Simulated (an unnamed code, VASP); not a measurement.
# AlCl in VASP and in the unnamed code

```
Al Cl
1.0
     0.00000    2.84863    2.84863
     2.84863    0.00000    2.84863
     2.84863    2.84863    0.00000
Al Cl
1 1
Direct
  0.50000 0.50000 0.50000
  0.00000 0.00000 0.00000
```

The cell was built by a generator and needn't be a form met in nature.

Alike in both runs: task relaxation of cell and atoms; functional LDA; k mesh 8 × 8 × 8; occupations fermi-dirac, width 0.05 eV; no spin polarisation.

|  | VASP | unnamed code |
| --- | --- | --- |
| version | VASP 6.6.1 | unnamed code |
| potentials or method | VASP PAW LDA potentials, release 64 (Al, Cl) | unnamed-code PAW |
| plane-wave cutoff (eV) | 600 | 420 |
| valence electrons in the cell | 10 | 10 |

|  | VASP | unnamed code | unnamed code less VASP |
| --- | --- | --- | --- |
| gap on the k mesh at the Fermi level, each at its own relaxed structure (eV) | 0.16 | 0.17 | +0.003 |
| relaxed volume (Å³/atom) | 24.96 | 24.93 | -0.022 |
| relaxed cell length with the largest relative difference (Å) | 4.133 | 4.132 | -0.0012 |
| energy change over the relaxation (meV/atom) | -13 | -12 | +0.6 |

Caveats: the plane-wave basis is chosen anew once the cell has moved, so the energies of steps on either side of that aren't comparable (unnamed code); the PAW data sets come from PBE, with cores solved anew for the run's functional, which leaves a small shift of forces and pressure (unnamed code). A k mesh can miss the band edges. As with any semilocal functional, this LDA gap is likely too small.

How long it took:

|  | VASP | unnamed code |
| --- | --- | --- |
| wall time | not given | 2.9 s |
| run on | 1 core | 2 threads |
| processor | Intel Xeon 6975P-C (Granite Rapids) | Arm Neoverse V1 |
| launch command | `mpirun -np 1 vasp_std > vasp.out` | `dft run input.yaml --threads 2 --pin off --max-ram 5632MiB --backend cpu --events-out ev --progress --plain --runs-dir out` |

Each run was timed once on a host shared with other jobs, which can slow it. The unnamed code's time covers its whole relaxation, of 5 steps. The unnamed code was a development build. These times show the scale of the cost.
